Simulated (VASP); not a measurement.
Method: G0W0 on PBE orbitals, VASP's PBE PAW potentials (set 64) (plane waves; VASP).

VASP input:

KPOINTS:
```
Automatic
0
gamma
  4 4 4
```

**INCAR**
```
! general
SYSTEM     =TlBr
PREC       =Normal
ENCUT      =500
LREAL      =F
LASPH      =T
NBANDS     =88

! electronic loop
ALGO       =EVGW0

! smearing
ISMEAR     =0
SIGMA      =0.01

! functional
GGA        =PE

! output
LWAVE      =F
LCHARG     =F

! other
NELMGW     =1
NOMEGA     =64
ENCUTGW    =170
NBANDSGW   =19
LSPECTRALGW=T
```

POSCAR:
```
TlBr
1
    3.9999100000     0.0000000000     0.0000000000
    0.0000000000     3.9999100000     0.0000000000
    0.0000000000     0.0000000000     3.9999100000
Tl Br
1 1
Direct
  0.0000000000   0.0000000000   0.0000000000
  0.5000000000   0.5000000000   0.5000000000
```

POTCAR, in this order: Tl_d_GW Br_GW (PBE.64 set). Program: vasp_std. Read from the step before: WAVECAR, WAVEDER.

The run wrote:

File OSZICAR:
```
energies w=
    0.000    0.000    1.311    0.000    2.620    0.000    3.923    0.000
    5.219    0.000    6.505    0.000    7.779    0.000    9.040    0.000
   10.286    0.000   11.517    0.000   12.732    0.000   13.931    0.000
   15.114    0.000   16.282    0.000   17.436    0.000   18.576    0.000
   19.704    0.000   20.821    0.000   21.928    0.000   23.027    0.000
   24.121    0.000   25.210    0.000   26.297    0.000   27.384    0.000
   28.473    0.000   29.567    0.000   30.668    0.000   31.778    0.000
   32.901    0.000   34.039    0.000   35.196    0.000   36.374    0.000
   37.578    0.000   38.812    0.000   40.080    0.000   41.386    0.000
   42.737    0.000   44.137    0.000   45.595    0.000   47.116    0.000
   48.711    0.000   50.387    0.000   52.157    0.000   54.032    0.000
   56.028    0.000   58.162    0.000   60.453    0.000   62.926    0.000
   65.609    0.000   68.534    0.000   71.744    0.000   75.288    0.000
   79.229    0.000   83.642    0.000   88.626    0.000   94.305    0.000
  100.842    0.000  108.454    0.000  117.432    0.000  128.185    0.000
  141.295    0.000  157.628    0.000  178.525    0.000  206.183    0.000
NQ=   1    0.0000    0.0000    0.0000,
 performed        141000 updates of chi_q(r,r)
NQ=   2    0.2500    0.0000    0.0000,
 performed        389000 updates of chi_q(r,r)
NQ=   3    0.5000    0.0000    0.0000,
 performed        581000 updates of chi_q(r,r)
NQ=   4    0.2500    0.2500    0.0000,
 performed        876000 updates of chi_q(r,r)
NQ=   5    0.5000    0.2500    0.0000,
 performed       1171000 updates of chi_q(r,r)
NQ=   6    0.5000    0.5000    0.0000,
 performed       1359000 updates of chi_q(r,r)
NQ=   7    0.2500    0.2500    0.2500,
 performed       1587000 updates of chi_q(r,r)
NQ=   8    0.5000    0.2500    0.2500,
 performed       1862000 updates of chi_q(r,r)
NQ=   9    0.5000    0.5000    0.2500,
 performed       2104000 updates of chi_q(r,r)
NQ=  10    0.5000    0.5000    0.5000,
 performed       2245000 updates of chi_q(r,r)
 resolving degeneracies of screened two electron integrals
```

### OUTCAR
```


 k-point   1 :       0.0000    0.0000    0.0000
  band No.  KS-energies  QP-energies   sigma(KS)   V_xc(KS)     V^pw_x(r,r')   Z            occupation Imag(sigma)

      1    -124.6345    -136.6151     -27.6203     -11.8247     -34.7083       0.7585       2.0000       0.8244
      2     -12.9001     -13.9663     -15.1376     -13.6612     -21.8978       0.7222       2.0000       2.1784
      3      -9.3469     -12.0155     -19.6020     -16.1995     -23.6887       0.7843       2.0000       0.6876
      4      -9.3469     -12.0155     -19.6020     -16.1995     -23.6887       0.7843       2.0000       0.6876
      5      -9.1778     -11.8628     -19.8199     -16.4231     -23.9422       0.7905       2.0000       0.6811
      6      -9.1778     -11.8628     -19.8199     -16.4231     -23.9422       0.7905       2.0000       0.6811
      7      -9.1778     -11.8628     -19.8199     -16.4231     -23.9422       0.7905       2.0000       0.6811
      8      -3.8836      -5.1928     -12.7155     -11.0965     -14.1787       0.8087       2.0000       0.5689
      9      -0.4938      -1.5038     -13.5349     -12.2343     -15.9647       0.7765       2.0000       0.5860
     10      -0.4938      -1.5038     -13.5349     -12.2343     -15.9647       0.7765       2.0000       0.5860
     11      -0.4938      -1.5038     -13.5349     -12.2343     -15.9647       0.7765       2.0000       0.5860
     12       7.7905       8.2851      -7.1687      -7.7651      -3.6311       0.8293       0.0000      -0.4907
     13       7.7905       8.2851      -7.1687      -7.7651      -3.6311       0.8293       0.0000      -0.4907
     14       7.9095       9.1290      -8.9228     -10.4009      -5.3396       0.8250       0.0000      -0.6431
     15       7.9095       9.1290      -8.9228     -10.4009      -5.3396       0.8250       0.0000      -0.6431
     16       7.9095       9.1290      -8.9228     -10.4009      -5.3396       0.8250       0.0000      -0.6431
     17      11.7419      12.8857      -8.6201      -9.9778      -4.4743       0.8425       0.0000      -0.6949
     18      14.1510      15.2474      -8.4301      -9.7509      -4.2490       0.8301       0.0000      -0.7982
     19      14.1510      15.2474      -8.4301      -9.7509      -4.2490       0.8301       0.0000      -0.7982

 k-point   2 :       0.2500    0.0000    0.0000
  band No.  KS-energies  QP-energies   sigma(KS)   V_xc(KS)     V^pw_x(r,r')   Z            occupation Imag(sigma)

      1    -124.6345    -136.5935     -27.6203     -11.8247     -34.7083       0.7571       2.0000       0.8244
      2     -12.7908     -13.8304     -15.2286     -13.7861     -21.9757       0.7207       2.0000       2.1481
      3      -9.3420     -12.0129     -19.6127     -16.2095     -23.6992       0.7848       2.0000       0.6868
      4      -9.2844     -11.9587     -19.6643     -16.2655     -23.7502       0.7868       2.0000       0.6843
      5      -9.2064     -11.8863     -19.7756     -16.3775     -23.9012       0.7886       2.0000       0.6880
      6      -9.2064     -11.8863     -19.7756     -16.3775     -23.9012       0.7886       2.0000       0.6880
      7      -9.1752     -11.8616     -19.8238     -16.4270     -23.9459       0.7908       2.0000       0.6807
      8      -4.3050      -5.7378     -12.6330     -10.8577     -14.5815       0.8071       2.0000       0.7165
      9      -0.2650      -1.2484     -13.7656     -12.4985     -16.1641       0.7761       2.0000       0.5632
     10      -0.2650      -1.2484     -13.7656     -12.4985     -16.1641       0.7761       2.0000       0.5632
     11      -0.1383      -1.0415     -13.2635     -12.1177     -15.0484       0.7882       2.0000       0.4696
     12       4.8083       5.5511      -8.8014      -9.7039      -5.7759       0.8230       0.0000      -0.4077
     13       7.1993       8.2761      -8.5246      -9.8291      -5.1088       0.8255       0.0000      -0.5512
     14       7.1993       8.2761      -8.5246      -9.8291      -5.1088       0.8255       0.0000      -0.5512
     15       8.1687       8.6903      -7.0901      -7.7204      -3.4981       0.8275       0.0000      -0.4962
     16      10.2916      11.0320      -7.5404      -8.4322      -3.6493       0.8302       0.0000      -0.6239
     17      12.7914      13.3965      -6.6972      -7.4183      -2.4250       0.8391       0.0000      -0.8325
     18      13.9175      14.9384      -7.7634      -8.9827      -3.5241       0.8372       0.0000      -0.8486
     19      13.9175      14.9384      -7.7634      -8.9827      -3.5241       0.8372       0.0000      -0.8486

 k-point   3 :       0.5000    0.0000    0.0000
  band No.  KS-energies  QP-energies   sigma(KS)   V_xc(KS)     V^pw_x(r,r')   Z            occupation Imag(sigma)

      1    -124.6345    -136.6945     -27.6204     -11.8244     -34.7083       0.7635       2.0000       0.8244
      2     -12.6745     -13.6842     -15.3331     -13.9292     -22.0664       0.7191       2.0000       2.1157
      3      -9.3372     -12.0093     -19.6234     -16.2195     -23.7096       0.7850       2.0000       0.6860
      4      -9.2345     -11.9064     -19.7327     -16.3334     -23.8618       0.7860       2.0000       0.6954
      5      -9.2345     -11.9064     -19.7327     -16.3334     -23.8618       0.7860       2.0000       0.6954
      6      -9.2248     -11.9043     -19.7099     -16.3151     -23.7949       0.7893       2.0000       0.6841
      7      -9.1726     -11.8597     -19.8274     -16.4308     -23.9495       0.7911       2.0000       0.6804
      8      -4.7125      -6.2680     -12.5581     -10.6341     -14.8779       0.8084       2.0000       0.8468
      9      -0.0088      -0.9641     -14.0650     -12.8334     -16.4379       0.7757       2.0000       0.5408
     10      -0.0088      -0.9641     -14.0650     -12.8334     -16.4379       0.7757       2.0000       0.5408
     11       0.7389      -0.0711     -14.0978     -13.0762     -15.4565       0.7929       2.0000       0.3889
     12       2.6294       3.1995      -7.8225      -8.5088      -5.0902       0.8305       0.0000      -0.3316
     13       6.5047       7.4636      -8.0958      -9.2573      -4.8060       0.8255       0.0000      -0.4872
     14       6.5047       7.4636      -8.0958      -9.2573      -4.8060       0.8255       0.0000      -0.4872
     15       8.8005       9.3865      -6.9601      -7.6682      -3.3240       0.8275       0.0000      -0.4812
     16      11.1253      11.6258      -6.8415      -7.4374      -2.6495       0.8399       0.0000      -0.8031
     17      13.8313      14.8430      -8.1279      -9.3282      -3.7142       0.8429       0.0000      -0.9718
     18      14.2616      15.4004      -8.2749      -9.6559      -4.0990       0.8246       0.0000      -0.7433
     19      15.2341      16.5024      -8.1943      -9.7092      -3.9344       0.8372       0.0000      -0.8844

 k-point   4 :       0.2500    0.2500    0.0000
  band No.  KS-energies  QP-energies   sigma(KS)   V_xc(KS)     V^pw_x(r,r')   Z            occupation Imag(sigma)

      1    -124.6345    -136.6605     -27.6203     -11.8246     -34.7083       0.7613       2.0000       0.8244
      2     -12.7074     -13.7333     -15.3110     -13.8861     -22.0390       0.7200       2.0000       2.1190
      3      -9.3105     -11.9830     -19.6428     -16.2417     -23.7285       0.7858       2.0000       0.6849
      4      -9.2439     -11.9196     -19.7240     -16.3261     -23.8100       0.7874       2.0000       0.6794
      5      -9.2105     -11.8806     -19.7464     -16.3588     -23.8740       0.7882       2.0000       0.6921
      6      -9.2039     -11.8848     -19.7791     -16.3810     -23.9045       0.7889       2.0000       0.6877
      7      -9.1982     -11.8806     -19.7900     -16.3932     -23.9123       0.7897       2.0000       0.6830
      8      -4.1867      -5.6130     -12.5989     -10.8305     -14.5319       0.8066       2.0000       0.7082
      9      -1.3559      -2.4677     -12.8140     -11.3952     -15.3130       0.7836       2.0000       0.6521
     10      -0.1208      -1.0867     -13.9081     -12.6629     -16.2918       0.7757       2.0000       0.5517
     11       0.3922      -0.4813     -14.0242     -12.9151     -15.7605       0.7876       2.0000       0.4453
     12       4.3737       5.0898      -8.0141      -8.8800      -4.9881       0.8270       0.0000      -0.3962
     13       6.1618       7.0764      -9.0644     -10.1825      -5.8062       0.8179       0.0000      -0.5133
     14       7.2068       8.2837      -8.4055      -9.7097      -4.9723       0.8258       0.0000      -0.5534
     15       9.4039      10.0792      -7.3851      -8.2016      -3.6680       0.8270       0.0000      -0.5414
     16      11.2964      12.0751      -7.6458      -8.5752      -3.5630       0.8378       0.0000      -0.7217
     17      11.6241      12.4808      -7.4356      -8.4672      -3.4439       0.8305       0.0000      -0.6808
     18      12.1047      12.9604      -7.7749      -8.8040      -3.7810       0.8315       0.0000      -0.6921
     19      14.6461      15.6656      -7.6225      -8.8383      -3.2970       0.8386       0.0000      -0.8738

 k-point   5 :       0.5000    0.2500    0.0000
  band No.  KS-energies  QP-energies   sigma(KS)   V_xc(KS)     V^pw_x(r,r')   Z            occupation Imag(sigma)

      1    -124.6345    -136.6329     -27.6204     -11.8246     -34.7083       0.7596       2.0000       0.8244
      2     -12.6206     -13.6335     -15.4022     -13.9960     -22.1098       0.7203       2.0000       2.0890
      3      -9.2986     -11.9734     -19.6590     -16.2582     -23.7438       0.7865       2.0000       0.6833
      4      -9.2267     -11.9017     -19.7462     -16.3482     -23.8722       0.7872       2.0000       0.6903
      5      -9.2110     -11.8684     -19.7243     -16.3505     -23.8552       0.7876       2.0000       0.6955
      6      -9.1958     -11.8797     -19.7934     -16.3966     -23.9153       0.7901       2.0000       0.6826
      7      -9.1852     -11.8671     -19.7896     -16.3949     -23.8753       0.7900       2.0000       0.6761
      8      -4.1839      -5.6536     -12.5379     -10.7176     -14.6432       0.8073       2.0000       0.7595
      9      -1.2729      -2.3413     -12.7134     -11.3514     -15.0973       0.7844       2.0000       0.6204
     10      -0.3483      -1.2991     -13.2871     -12.0889     -14.8674       0.7935       2.0000       0.4590
     11       0.0327      -0.9147     -14.0714     -12.8498     -16.4410       0.7755       2.0000       0.5405
     12       4.1419       4.8259      -8.8654      -9.6988      -6.0532       0.8208       0.0000      -0.3744
     13       5.8418       6.7153      -8.7146      -9.7785      -5.5199       0.8210       0.0000      -0.4816
...
```
(Selected blocks of OUTCAR.)

The mesh is coarse and the basis finite, so the quasiparticle values are not converged. VASP warned that its frequency grid is unfit for quasiparticle energies.

The structure comes from a computed database's TlBr entry (Pm-3m); how it stands against other phases isn't given here. The cell was not relaxed at this level.
